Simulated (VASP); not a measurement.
All values below come from LDA (Ceperley-Alder, Perdew-Zunger) + U (Dudarev), VASP's LDA PAW potentials (set 64) (plane waves; VASP 6.6.1).

VASP input:

File POSCAR:
```
ZrCl3
1
    6.5357600000     0.0000000000     0.0000000000
   -3.2678800000     5.6601340000     0.0000000000
    0.0000000000     0.0000000000     6.0486400000
Zr Cl
2 6
Direct
  0.0000000000   0.0000000000   0.5000000000
  0.0000000000   0.0000000000   0.0000000000
  0.6858900000   0.0000000000   0.7500000000
  0.3141100000   0.0000000000   0.2500000000
  0.6858900000   0.6858900000   0.2500000000
  0.3141100000   0.3141100000   0.7500000000
  0.0000000000   0.6858900000   0.7500000000
  0.0000000000   0.3141100000   0.2500000000
```

**KPOINTS**
```
Automatic mesh
0
Gamma
5 5 5
0 0 0
```

**INCAR**
```
ALGO  =  Normal
EDIFF  =  1E-6
ENCUT  =  300
ISIF  =  2
ISMEAR  =  0
LASPH  =  .TRUE.
LCHARG  =  .FALSE.
LDAU  =  .TRUE.
LDAUJ  =  0 0
LDAUL  =  2 -1
LDAUTYPE  =  2
LDAUU  =  6.0 0
LMAXMIX  =  4
LREAL  =  .FALSE.
LWAVE  =  .FALSE.
NELM  =  100
PREC  =  Accurate
SIGMA  =  0.1
SYSTEM  =  ZrCl3
```

POTCAR, in this order: Zr_sv Cl (LDA.64 set). Program: vasp_std.

What VASP printed:

### OUTCAR
```
 ion  position               nearest neighbor table
   1  0.000  0.000  0.500-   5 2.55   6 2.55   7 2.55   8 2.55   3 2.55   4 2.55   2 3.02   2 3.02
  LATTYP: Found a hexagonal cell.
 ALAT       =     6.5357600000
 C/A-ratio  =     0.9254684995
 Subroutine PRICEL returns:
 Original cell was already a primitive cell.
 Subroutine GETGRP returns: Found 24 space group operations
The static configuration has the point symmetry D_3d.
 The point group associated with its full space group is D_6h.
The dynamic configuration has the point symmetry D_3d.
 Subroutine INISYM returns: Found 24 space group operations
 Subroutine IBZKPT returns following result:
 Found     15 irreducible k-points:

 Following reciprocal coordinates:
            Coordinates               Weight
  0.000000  0.000000  0.000000      1.000000
  0.200000  0.000000  0.000000      6.000000
  0.400000  0.000000  0.000000      6.000000
  0.200000  0.200000  0.000000      6.000000
  0.400000  0.200000  0.000000      6.000000
  0.000000  0.000000  0.200000      2.000000
  0.200000  0.000000  0.200000     12.000000
  0.400000  0.000000  0.200000     12.000000
...
```

### OSZICAR
```
       N       E                     dE             d eps       ncg     rms          rms(c)
DAV:   1     0.455788252070E+03    0.45579E+03   -0.24010E+04  1258   0.101E+03
DAV:   2    -0.446482610229E+01   -0.46025E+03   -0.45282E+03  1602   0.285E+02
DAV:   3    -0.404393865793E+02   -0.35975E+02   -0.35698E+02  1620   0.791E+01
DAV:   4    -0.422018626388E+02   -0.17625E+01   -0.17608E+01  1772   0.156E+01
DAV:   5    -0.422687041702E+02   -0.66842E-01   -0.66838E-01  1630   0.229E+00    0.188E+01
DAV:   6    -0.394227461073E+02    0.28460E+01   -0.79539E+00  1381   0.129E+01    0.949E+00
DAV:   7    -0.393009491340E+02    0.12180E+00   -0.23415E+00  1862   0.607E+00    0.391E+00
DAV:   8    -0.393320219824E+02   -0.31073E-01   -0.31246E-01  1384   0.280E+00    0.911E-01
DAV:   9    -0.393351071936E+02   -0.30852E-02   -0.56412E-02  1542   0.106E+00    0.683E-01
DAV:  10    -0.393364225390E+02   -0.13153E-02   -0.45043E-03  1758   0.329E-01    0.295E-01
DAV:  11    -0.393361385910E+02    0.28395E-03   -0.25129E-03  1592   0.246E-01    0.107E-01
DAV:  12    -0.393362104362E+02   -0.71845E-04   -0.21702E-04  1725   0.578E-02    0.226E-02
DAV:  13    -0.393362122090E+02   -0.17728E-05   -0.89486E-06  1436   0.138E-02    0.128E-02
DAV:  14    -0.393362111423E+02    0.10666E-05   -0.42577E-06  1141   0.104E-02    0.279E-03
DAV:  15    -0.393362111501E+02   -0.77953E-08   -0.59663E-07   900   0.402E-03
   1 F= -.39336211E+02 E0= -.39336211E+02  d E =-.182259E-15
```

OUTCAR:
```
------------------------ aborting loop because EDIFF is reached ----------------------------------------
  FORCE on cell =-STRESS in cart. coord.  units (eV):
  Direction    XX          YY          ZZ          XY          YZ          ZX
  --------------------------------------------------------------------------------------
  Total       -0.7705665     -0.7705665      1.0771037     -0.0000000      0.0000000      0.0000000
  in kB       -5.5174726     -5.5174722      7.7123644     -0.0000000      0.0000000      0.0000000
  external PRESSURE =      -1.1075268 kB  Pullay stress =       0.0000000 kB
  volume of cell :      223.76
      direct lattice vectors                 reciprocal lattice vectors
     6.535760000  0.000000000  0.000000000     0.153004394  0.088337131  0.000000000
    -3.267880000  5.660134000  0.000000000     0.000000000  0.176674262  0.000000000
     0.000000000  0.000000000  6.048640000     0.000000000  0.000000000  0.165326420
 POSITION                                       TOTAL-FORCE (eV/Angst)
 -----------------------------------------------------------------------------------
      0.00000      0.00000      3.02432        -0.000000      0.000000      0.000000
      0.00000      0.00000      0.00000        -0.000000      0.000000      0.000000
      4.48281      0.00000      4.53648        -0.169345     -0.000000      0.000000
      2.05295      0.00000      1.51216         0.169345      0.000000     -0.000000
      2.24141      3.88223      1.51216        -0.084672     -0.146657      0.000000
      1.02647      1.77790      4.53648         0.084672      0.146657     -0.000000
     -2.24141      3.88223      4.53648         0.084672     -0.146657      0.000000
     -1.02647      1.77790      1.51216        -0.084672      0.146657     -0.000000
 -----------------------------------------------------------------------------------
    total drift:                               -0.000000      0.000000     -0.000000
  FREE ENERGIE OF THE ION-ELECTRON SYSTEM (eV)
  ---------------------------------------------------
  free  energy   TOTEN  =       -39.3362111501 eV

  energy  without entropy=      -39.3362111501  energy(sigma->0) =      -39.33621115
```
(Selected blocks of OUTCAR.)

At this cut-off the stress carries a Pulay error, which pulls relaxed volumes low.

The structure comes from a computed database's ZrCl3 entry; how it stands against other phases isn't given here. The cell was not relaxed at this level. The run is not spin-polarised (ISPIN = 1, the default), so magnetic states of the d¹ Zr(III) ions, which a U can favour, were not tried. The run is one of a series of settings (LDAU = .TRUE., LDAUJ = 0 0, LDAUL = 2 -1, LDAUTYPE = 2, LDAUU = 6.0 0 against the base run), some of them coarse on purpose.
